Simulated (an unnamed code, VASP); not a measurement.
# Cross-check of GePt between VASP and the unnamed code

Wanted: the spread between two codes on one cell, functional and k mesh. The cell is generated by rule, not measured, and may not be a known phase. The cell is taken from a series of runs on this material, whose earlier steps may have relaxed, scaled, displaced or heated it; both programs get it as it stands.

Main program and level: unnamed code; plane waves, with VASP 6.6.1 beside it; PBE.

## Step 1: Set-up

It takes space group P6_3mc (No. 186, hexagonal). Conventional cell: a = 3.929 Å, b = 3.929 Å, c = 6.678 Å, α = 90.00°, β = 90.00°, γ = 120.00°. Nearest to Pt lie 4 Ge at 2.43 to 2.45 Å. Ge has 4 Pt at 2.43 to 2.45 Å nearest. Farther neighbours are not listed.

As a file:

```xyz
4
Lattice="3.9292 0.0000 0.0000 -1.9646 3.4027 0.0000 0.0000 0.0000 6.6782" Properties=species:S:1:pos:R:3 pbc="T T T"
Pt    0.0000    2.2685    0.0247
Pt    1.9646    1.1343    3.3638
Ge    0.0000    2.2685    2.4796
Ge    1.9646    1.1343    5.8187
```

## Step 2: VASP: relaxation of cell and atoms, PBE, pair 1

The relaxed volume is the usual yardstick between codes: in a stiff, nearly cubic crystal its relative difference is about their pressure difference at one cell divided by the bulk modulus.

Lines of VASP's logs that name or quote its potential files are left out.

The input, INCAR:

```
SYSTEM = GePt
PREC = Accurate
ENCUT = 500
EDIFF = 1E-07
NELM = 120
ISMEAR = 1
SIGMA = 0.2
LREAL = .FALSE.
ALGO = Normal
GGA = PE
NBANDS = 30
LASPH = .TRUE.
LORBIT = 11
LWAVE = .FALSE.
LCHARG = .FALSE.
ISIF = 3
IBRION = 2
NSW = 80
EDIFFG = -0.005
GGA_COMPAT = .FALSE.
NELMIN = 4
KPAR = 2
```

The input, POSCAR:

```
GePt
1.0
    3.9291510000      0.0000030000      0.0000000000
   -1.9645780000      3.4027430000      0.0000000000
    0.0000000000      0.0000000000      6.6781550000
Pt Ge
2 2
Direct
    0.3333331995      0.6666665687      0.0036986263
    0.6666668005      0.3333334313      0.5036987012
    0.3333331995      0.6666665687      0.3713013549
    0.6666668005      0.3333334313      0.8713014298
```

The input, KPOINTS:

```
Automatic mesh
0
Gamma
12 12 6
0 0 0
```

PAW data sets: Pt and Ge_d (PBE family, release 64).

On the command line:

```
$ mpirun -np 2 vasp_std
```

Numbers of over 12 decimals in the logs are rounded to 6 here.

The log of the run:

```text
[banner, memory and clock lines left out]
running    2 mpi-ranks, on    1 nodes
 distrk:  each k-point on    1 cores,    2 groups
 distr:  one band on    1 cores,    1 groups

 POSCAR found type information on POSCAR PtGe
 POSCAR found :  2 types and       4 ions
 LDA part: xc-table for (Slater+PW92), standard interpolation
 POSCAR, INCAR and KPOINTS ok, starting setup
 FFT: planning ... GRIDC
 FFT: planning ... GRID_SOFT
 FFT: planning ... GRID
 WAVECAR not read
 entering main loop
       N       E                     dE             d eps       ncg     rms          rms(c)
DAV:   1     0.454339003136E+03    0.45434E+03   -0.22963E+04  5646   0.356E+03
DAV:   2     0.464546657456E+02   -0.40788E+03   -0.38846E+03  4662   0.863E+02
DAV:   3    -0.192350206261E+02   -0.65690E+02   -0.63018E+02  5124   0.180E+02
DAV:   4    -0.225686841394E+02   -0.33337E+01   -0.33179E+01  5288   0.479E+01
DAV:   5    -0.226502258956E+02   -0.81542E-01   -0.81529E-01  5102   0.777E+00    0.100E+01
DAV:   6    -0.221187934046E+02    0.53143E+00   -0.30228E+00  5638   0.105E+01    0.420E+00
DAV:   7    -0.220336154939E+02    0.85178E-01   -0.33272E-01  5596   0.525E+00    0.260E+00
DAV:   8    -0.220096294555E+02    0.23986E-01   -0.45973E-02  5864   0.180E+00    0.297E-01
DAV:   9    -0.220087727995E+02    0.85666E-03   -0.51642E-03  6432   0.864E-01    0.144E-01
DAV:  10    -0.220088691383E+02   -0.96339E-04   -0.67376E-04  5936   0.330E-01    0.353E-02
DAV:  11    -0.220088780221E+02   -0.88838E-05   -0.54120E-05  5240   0.555E-02    0.896E-03
DAV:  12    -0.220088826730E+02   -0.46509E-05   -0.74005E-06  5356   0.305E-02    0.444E-03
DAV:  13    -0.220088826926E+02   -0.19525E-07   -0.72115E-07  4664   0.691E-03
   1 F= -.22008883E+02 E0= -.22008732E+02  d E =-.220089E+02
 curvature:   0.00 expect dE= 0.000E+00 dE for cont linesearch  0.000E+00
 trial: gam= 0.00000 g(F)=  0.466E-05 g(S)=  0.170E-04 ort = 0.000E+00 (trialstep = 0.100E+01)
 search vector abs. value=  0.217E-04
 bond charge predicted
       N       E                     dE             d eps       ncg     rms          rms(c)
DAV:   1    -0.220092102277E+02   -0.32755E-03   -0.63397E-03  5848   0.912E-01    0.114E-01
DAV:   2    -0.220089340965E+02    0.27613E-03   -0.98924E-04  5064   0.292E-01    0.449E-02
DAV:   3    -0.220088937998E+02    0.40297E-04   -0.66527E-05  6152   0.104E-01    0.238E-02
DAV:   4    -0.220088770063E+02    0.16793E-04   -0.23872E-05  5684   0.513E-02    0.727E-03
DAV:   5    -0.220088752630E+02    0.17433E-05   -0.49071E-06  5306   0.335E-02    0.269E-03
DAV:   6    -0.220088750558E+02    0.20717E-06   -0.48417E-07  4648   0.714E-03    0.104E-03
DAV:   7    -0.220088750585E+02   -0.26766E-08   -0.49331E-08  2454   0.223E-03
   2 F= -.22008875E+02 E0= -.22008719E+02  d E =0.763406E-05
 trial-energy change:    0.000008  1 .order    0.000003   -0.000022    0.000027
 step:   0.3156(harm=  0.4420)  dis= 0.00007  next Energy=   -22.008886 (dE=-0.327E-05)
 bond charge predicted
       N       E                     dE             d eps       ncg     rms          rms(c)
DAV:   1    -0.220090396293E+02   -0.16457E-03   -0.29726E-03  5842   0.624E-01    0.784E-02
DAV:   2    -0.220089087536E+02    0.13088E-03   -0.46288E-04  5052   0.200E-01    0.307E-02
DAV:   3    -0.220088906928E+02    0.18061E-04   -0.31198E-05  6150   0.714E-02    0.162E-02
DAV:   4    -0.220088843247E+02    0.63681E-05   -0.11168E-05  5672   0.351E-02    0.499E-03
DAV:   5    -0.220088847478E+02   -0.42310E-06   -0.23217E-06  5280   0.231E-02    0.183E-03
DAV:   6    -0.220088848026E+02   -0.54782E-07   -0.17955E-07  2614   0.502E-03
   3 F= -.22008885E+02 E0= -.22008732E+02  d E =-.211007E-05
 curvature:  -0.21 expect dE=-0.938E-06 dE for cont linesearch -0.174E-06
 trial: gam= 0.00000 g(F)=  0.143E-05 g(S)=  0.304E-05 ort =-0.425E-05 (trialstep = 0.863E+00)
 search vector abs. value=  0.447E-05
 reached required accuracy - stopping structural energy minimisation
```

OUTCAR, selected parts (step 2):

```text
ion  position               nearest neighbor table
   1  0.333  0.667  0.004-   4 2.43   4 2.43   4 2.43   3 2.45
   2  0.667  0.333  0.504-   3 2.43   3 2.43   3 2.43   4 2.45
   3  0.333  0.667  0.371-   2 2.43   2 2.43   2 2.43   1 2.45
   4  0.667  0.333  0.871-   1 2.43   1 2.43   1 2.43   2 2.45

  LATTYP: Found a hexagonal cell.
 ALAT       =     3.9291510000
 C/A-ratio  =     1.6996432563

 Subroutine GETGRP returns: Found 12 space group operations
 (whereof  6 operations were pure point group operations)

The static configuration has the point symmetry C_3v.
 The point group associated with its full space group is C_6v.

 Found     76 irreducible k-points:

   k-points           NKPTS =     76   k-points in BZ     NKDIM =     76   number of bands    NBANDS=     30

   dimension x,y,z NGX =    30 NGY =   30 NGZ =   50
   dimension x,y,z NGXF=    60 NGYF=   60 NGZF=  100

   ENCUT  =  500.0 eV  36.75 Ry    6.06 a.u.   7.16  7.16 12.18*2*pi/ulx,y,z

   NELECT =      48.0000    total number of electrons

 k-points in reciprocal lattice and weights: Automatic mesh
   0.00000000  0.00000000  0.00000000       0.001
   0.08333333  0.00000000  0.00000000       0.007
   0.16666667  0.00000000  0.00000000       0.007
   0.25000000  0.00000000  0.00000000       0.007
   0.33333333  0.00000000  0.00000000       0.007
   0.41666667 -0.00000000  0.00000000       0.007
   0.50000000  0.00000000  0.00000000       0.003
   0.08333333  0.08333333  0.00000000       0.007
   0.16666667  0.08333333  0.00000000       0.014
[...]
0.33333333  0.25000000  0.50000000       0.014
   0.33333333  0.33333333  0.50000000       0.002

 average (electrostatic) potential at core
       1 -68.6980       2 -68.6980       3 -73.8682       4 -73.8682

 E-fermi :   5.3892

 k-point     1 :       0.0000    0.0000    0.0000
  band No.  band energies     occupation
    ...
     19       2.3212      2.00000
     20       2.3212      2.00000
     21       2.6888      2.00000
     22       2.6888      2.00000
     23       2.9749      2.00000
     24       8.7243     -0.00000
     25       8.7243     -0.00000
     26       9.7370      0.00000
     27      10.5568      0.00000
     28      10.9148      0.00000
    ...

 k-point     2 :       0.0833    0.0000    0.0000
  band No.  band energies     occupation
    ...
     19       2.2804      2.00000
     20       2.3146      2.00000
     21       2.6735      2.00000
     22       2.6971      2.00000
     23       3.0291      2.00000
     24       8.0761     -0.00000
     25       8.4819     -0.00000
     26       9.5722      0.00000
     27      10.3746      0.00000
     28      10.9487      0.00000
    ...

 k-point     3 :       0.1667    0.0000    0.0000
  band No.  band energies     occupation
    ...
     19       2.1756      2.00000
     20       2.3173      2.00000
     21       2.6131      2.00000
     22       2.7165      2.00000
     23       3.2086      2.00000
     24       6.8585     -0.00000
     25       7.9014     -0.00000
     26       8.7665     -0.00000
     27       9.8832      0.00000
     28      10.4804      0.00000
    ...

  Total       -0.0085625     -0.0085625     -0.0102612     -0.0000000      0.0000000      0.0000000
  in kB       -0.1536109     -0.1536109     -0.1840858     -0.0000000      0.0000000      0.0000000
  external PRESSURE =      -0.1637692 kB  Pullay stress =       0.0000000 kB

  energy-cutoff  :      500.00
  volume of cell :       89.31
      direct lattice vectors                 reciprocal lattice vectors
     3.929519448  0.000003000 -0.000000000     0.254483932  0.146926622  0.000000000
    -1.964762224  3.403062085  0.000000000    -0.000000224  0.293852870  0.000000000
     0.000000000  0.000000000  6.678513209     0.000000000 -0.000000000  0.149733926

 POSITION                                       TOTAL-FORCE (eV/Angst)
 -----------------------------------------------------------------------------------
     -0.00000      2.26871      0.02478        -0.000000     -0.000000      0.002726
      1.96476      1.13436      3.36403         0.000000      0.000000      0.002726
     -0.00000      2.26871      2.47967         0.000000      0.000000     -0.002726
      1.96476      1.13436      5.81892        -0.000000     -0.000000     -0.002726
 -----------------------------------------------------------------------------------
    total drift:                               -0.000271     -0.000271      0.003534

  FREE ENERGIE OF THE ION-ELECTRON SYSTEM (eV)
  ---------------------------------------------------
  free  energy   TOTEN  =       -22.0088848026 eV

  energy  without entropy=      -22.0084272051  energy(sigma->0) =      -22.00873227

 reached required accuracy - stopping structural energy minimisation

 total charge
# of ion       s       p       d       tot
------------------------------------------
    1        0.792   0.407   8.191   9.391
    2        0.792   0.407   8.191   9.391
    3        1.167   1.098  10.093  12.358
    4        1.167   1.098  10.093  12.358
--------------------------------------------------
tot          3.919   3.010  36.569  43.499

[... 3 further parts left out ...]
```

The run keeps the 12 symmetry operations of its start, so it cannot find a distortion of lower symmetry.

## Step 3: unnamed code: relaxation of cell and atoms, PBE, pair 1

The unnamed code runs on its default PAW (the set named soft_2) files.

The same cell, functional, mesh and smearing now go to the unnamed code, which takes its cutoff from its data sets.

The input, input.yaml:

```yaml
crystal:
  lattice:
    - [3.9291508943, 2.8149e-06, 0.0]
    - [-1.9645778849, 3.4027430823, 0.0]
    - [0.0, 0.0, 6.6781553948]
  atoms:
    - { symbol: Pt, position: [0.3333333333, 0.6666666667, 0.0036986516] }
    - { symbol: Pt, position: [0.6666666667, 0.3333333333, 0.5036986516] }
    - { symbol: Ge, position: [0.3333333333, 0.6666666667, 0.3713013484] }
    - { symbol: Ge, position: [0.6666666667, 0.3333333333, 0.8713013484] }
kpoints:
  mp_grid: { grid: [12, 12, 6] }
hamiltonian:
  xc: pbe
scf:
  occupations: { method: methfessel_paxton, width: 0.2 }
output:
  forces: true
  stress: true
  eigenvalues: true
relax:
  adjacent_minimum: "off"
  f_tol: 0.001
  max_steps: 60
  cell: { stress_tol: 0.01 }
```

On the command line:

```
$ dft run input.yaml --threads 4 --pin off --max-ram 7168MiB --backend cpu --events-out ev --progress --plain --runs-dir out
```

The log of the run:

```text
Engine: dft, aarch64-unknown-linux-gnu
Pseudopotentials: kind: paw
Pseudopotential: Pt, paw, valence charge 18, recommended cutoff 420 eV (normal), Pt.paw
Pseudopotential: Ge, paw, valence charge 14, recommended cutoff 420 eV (normal), Ge.paw
Functional definition: PBE
  parameter kappa = 0.804
  parameter beta = 0.066725
  exchange = pbe_x(kappa = kappa, mu = beta*pi^2/3)
  correlation = pbe_c(beta = beta)
Crystal: 4 atoms, lattice volume = 89.286 Å³
Basis set: ecut = 420 eV, 1763 PW (Γ), exchange–correlation on 54×54×90 points (8 copies of the dense FFT grid, shifted against one another)
Bands: 39, of which v1, the nominal top of the filled ones, is band 32 counted from 1 (31 counted from 0)
Symmetry: 12 space group operations
Space group: P63mc (ITA 186), of the structure as read, at distance tolerance 4.5e-5 Å
k-points: 76 of 864 (time reversal used)
Non-local potential: Pt, projectors of the file, l = 0: 3, l = 1: 2, l = 2: 2, l = 3: 1
Non-local potential: Ge, projectors of the file, l = 0: 2, l = 1: 2, l = 2: 3, l = 3: 1
PAW form: soft (Blöchl's): semilocal exchange-correlation on the pseudo side does not see the compensation charge
PAW one-centre angular grid: Pt, 590 points (default); XC on 64 Gauss nodes
PAW one-centre angular grid: Ge, 590 points (default); XC on 64 Gauss nodes
Initial density: superposition of atomic densities (neutral atoms: chi_scale 0, normalization atom), corrected by the library's trained network
Initial wavefunctions: pseudopotential atomic-orbital guess
Functional: x = pbe(κ = 0.804, μ = 0.219515), c = pbe(β = 0.066725)
SCF iter   1: F=—  HF=-33636.782132 eV  |F-HF|=—  |Δ(HF+E_count)|=         —  Δρ=2.43e-3  dr2=1.52e-3  ethr=1.77e-3  ⟨swp⟩=5.2  Hψ=10505  notcnv=0
preconditioner: auto → LDOS  [metal: Δε(μ)=0.016 eV  Ē_g=16.702 eV  σ=0.200 eV  W_gap=0.07  n_scr=22 (ndim 8)  ℏωp=27.2 eV  f_vac=0.046  D(μ)=1.47/eV (n_scr^D=2)  β→1.0]
SCF iter   2: F=—  HF=-33636.784657 eV  |F-HF|=—  |Δ(HF+E_count)|=   2.52e-3  S|Δr|=    0.00e0  Δρ=5.46e-4  dr2=3.41e-4  ethr=2.37e-6  ⟨swp⟩=2.8  Hψ=6441  notcnv=0
SCF iter   3: F=—  HF=-33636.784611 eV  |F-HF|=—  |Δ(HF+E_count)|=   4.57e-5  S|Δr|=    0.00e0  Δρ=3.14e-4  dr2=1.27e-4  ethr=5.33e-7  ⟨swp⟩=2.0  Hψ=5017  notcnv=0
SCF iter   4: F=—  HF=-33636.784574 eV  |F-HF|=—  |Δ(HF+E_count)|=   3.66e-5  S|Δr|=    0.00e0  Δρ=8.41e-5  dr2=9.44e-6  ethr=1.99e-7  ⟨swp⟩=2.0  Hψ=3771  notcnv=0
SCF iter   5: F=—  HF=-33636.784521 eV  |F-HF|=—  |Δ(HF+E_count)|=   5.33e-5  S|Δr|=    0.00e0  Δρ=2.42e-5  dr2=6.70e-7  ethr=1.47e-8  ⟨swp⟩=2.1  Hψ=4260  notcnv=0
SCF iter   6: F=-33636.784521 eV  HF=-33636.784521 eV  |F-HF|=2.18e-9  |Δ(HF+E_count)|=   1.42e-7  S|Δr|=    0.00e0  Δρ=3.65e-6  dr2=1.32e-8  ethr=1.56e-10  ⟨swp⟩=8.2  Hψ=12018  notcnv=0
SCF 1 converged in 6 iterations: F = -33636.784521 eV  dr2 = 1.32e-8
  greatest PAW one-centre occupation: 1.000 electrons in one spin orbital (limit 2), on the Pt atom at site 1 (counted from 0), in its partial waves of l = 0
relax step   1: F+E_penalty+E_count = -33636.78452109 eV  Δ(F+E_penalty+E_count) = +0.000e0 eV  max|allowed force component| = 4.093e-3 eV/Å  Δτ_max = 0.0000 Å  P = +0.005 GPa  Ω = 89.286 Å³  (6 SCF iters, dr2 threshold 1.00e-7 eV, accepted)
[...]
relax step   2: F+E_penalty+E_count = -33636.78452365 eV  Δ(F+E_penalty+E_count) = -2.557e-6 eV  max|allowed force component| = 1.258e-3 eV/Å  Δτ_max = 0.0003 Å  P = -0.001 GPa  Ω = 89.289 Å³  energy of the carried Pulay correction = -6.801e-7 eV  (4 SCF iters, dr2 threshold 1.05e-9 eV, accepted)
[...]
relax step   3: F+E_penalty+E_count = -33636.78452660 eV  Δ(F+E_penalty+E_count) = -2.953e-6 eV  max|allowed force component| = 4.403e-4 eV/Å  Δτ_max = 0.0003 Å  P = +0.001 GPa  Ω = 89.284 Å³  energy of the carried Pulay correction = +7.540e-7 eV  (5 SCF iters, dr2 threshold 9.89e-11 eV, accepted)
[...]
relax step   4: F+E_penalty+E_count = -33636.78452777 eV  Δ(F+E_penalty+E_count) = -1.167e-6 eV  max|allowed force component| = 4.382e-4 eV/Å  Δτ_max = 0.0000 Å  P = +0.001 GPa  Ω = 89.284 Å³  stress off target by 5.50e-3 GPa  SCF on the basis re-selected at this cell (its energy is not comparable with the rows above)  (5 SCF iters)
basis re-selected at this cell: Δ(F+E_penalty+E_count) = -1.167e-6 eV, ΔP = -0.000 GPa vs the last step (what re-selecting the basis moved, of the pressure what is left beyond the Pulay correction that the steps carried, after the strain that the cell walked since its last selection, with what the two solves' SCF thresholds leave and, on support functions, any second-order correction that the steps lacked; it is no m [...]
SCF converged after 5 iterations
Stability not checked: this state was not tested for a lower state beside it, because cold or Methfessel-Paxton smearing, or corrected tetrahedra, fill the levels in a way that the test cannot read (fill_not_monotonic; see scf.lower_state_search)
Free energy (F): -33636.784528 eV
Harris-Foulkes:  -33636.784528 eV  (|F-HF|=1.46e-11)
Internal energy: -33636.783991 eV  (E = F + TS)
E sigma→0 (E₀):  -33636.784394 eV
Entropy (-TS):   -0.000536 eV (-0.134 meV/atom)
Fermi energy:    11.310274 eV
--- Per-component energies (eV) ---
  E_band       = -907.670602
  E_kinetic    = 1499.007347
  E_local      = -9545.256721  (includes V_loc(G=0)·N_el)
  E_nonlocal   = 1236.381504
  E_hartree    = 3919.984094
  E_xc         = -673.762602
  E_vxc        = -733.324768  (∫ρ·V_xc dr)
  E_paw        = -22948.319590  (= ΣΔE_a)
  E_vpaw       = -1204.447220  (= ΣTr[D̂ρ^β])
  E_aug_tail   = 0.001068  (compensation charges beyond the density's cutoff)
  E_ewald      = -7124.819091
  E_smearing   = -0.000536  (= −TS)
  E_closure    = 0.000000  (closes the sum)
  Σ components = -33636.784528   (vs F -33636.784528, Δ=0.00e0)
--- Forces (eV/Å), atoms counted from 1 ---
  atom   1  Pt     0.00000000     0.00000000    -0.00043834
  atom   2  Pt    -0.00000000    -0.00000000    -0.00043834
  atom   3  Ge     0.00000000    -0.00000000     0.00043815
  atom   4  Ge    -0.00000000     0.00000000     0.00043815
  max |Σ_I F_I| component: 3.77e-7 eV/Å
--- Stress (GPa, compression-positive) ---
       -0.001679      -0.000000      -0.000000
       -0.000000      -0.001679      -0.000000
       -0.000000      -0.000000       0.005499
  P = ⅓ Tr σ = 0.0007 GPa (0.007 kbar)
--- Band table (eV; the first three rows and the last of 76) ---
  k-point 0: bands = [... 28 lower, 8.6006, 8.6006, 8.8891, 14.6499, 14.6499, 15.6531, 16.4842, 16.8423, ... 3 higher]
  k-point 1: bands = [... 28 lower, 8.5859, 8.5859, 9.3560, 14.7570, 14.7570, 14.8329, 16.7830, 16.7830, ... 3 higher]
  k-point 2: bands = [... 28 lower, 8.5367, 8.5367, 10.4649, 13.4245, 15.0725, 15.0725, 16.1861, 16.1861, ... 3 higher]
  k-point 75: bands = [... 28 lower, 8.8407, 8.8407, 9.8261, 9.8261, 10.9516, 10.9516, 13.2772, 13.2772, ... 3 higher]
--- Relaxed structure (3 steps of the walk, 3 accepted, 1 SCFs on fresh bases) ---
  F+E_penalty+E_count = -33636.78452777 eV   max|allowed force component| = 4.382e-4 eV/Å   (the final SCF, on the basis selected at the relaxed cell)
  cell:  # Å, volume = 89.2836 Å³
    - [3.928314, 2.8142860460404055e-6, 0]
    - [-1.964159, 3.402018, 0]
    - [0, 0, 6.680802]
  atoms:
    - { symbol: Pt, position: [0.333333, 0.666667, 0.00379459] }
    - { symbol: Pt, position: [0.666667, 0.333333, 0.503795] }
    - { symbol: Ge, position: [0.333333, 0.666667, 0.371205] }
    - { symbol: Ge, position: [0.666667, 0.333333, 0.871205] }
```

Wall time 23 s (4 threads of Arm Neoverse V1, shared host); peak memory 0.52 GiB.

Reading the cycles: dr2 is the Hartree energy of the density residual (eV), the measure of convergence; HF is the Harris–Foulkes estimate of the energy, which meets the free energy F at convergence.

## Step 4: Side by side

Known differences besides the potentials themselves: the data sets hold 64 valence electrons in the unnamed code (on its default PAW (the set named soft_2) files) and 48 in VASP; the cutoff is 420 eV in the unnamed code and 500 eV in VASP; the unnamed code adds a Pulay correction to the stress that steers its cell, VASP none. Total energies have different zeros and are not compared.

Both answers:

```
                                         quantity  unnamed  VASP  difference
                                      volume (Å³)   89.28  89.31     -0.03 %
edge a after relaxation, in the typed setting (Å)   3.928  3.929     -0.03 %
edge c after relaxation, in the typed setting (Å)   6.681  6.678     +0.03 %
```

[end of part 1 of 2]

[Lines on the potential files, build, host, timing and source positions are cut from VASP's logs without a mark.]

[Logs are printed without paths, hosts, clocks, repeated set-up lines and the standing remarks that a program may print on its own settings, such as how far it seeks lower states.]

[Hosts, paths, dates, database ids (printed as entryN), source tags and the programs' standing remarks are cut or masked in the printed files.]

[VASP runs that did not converge can be left out without a line of their own.]
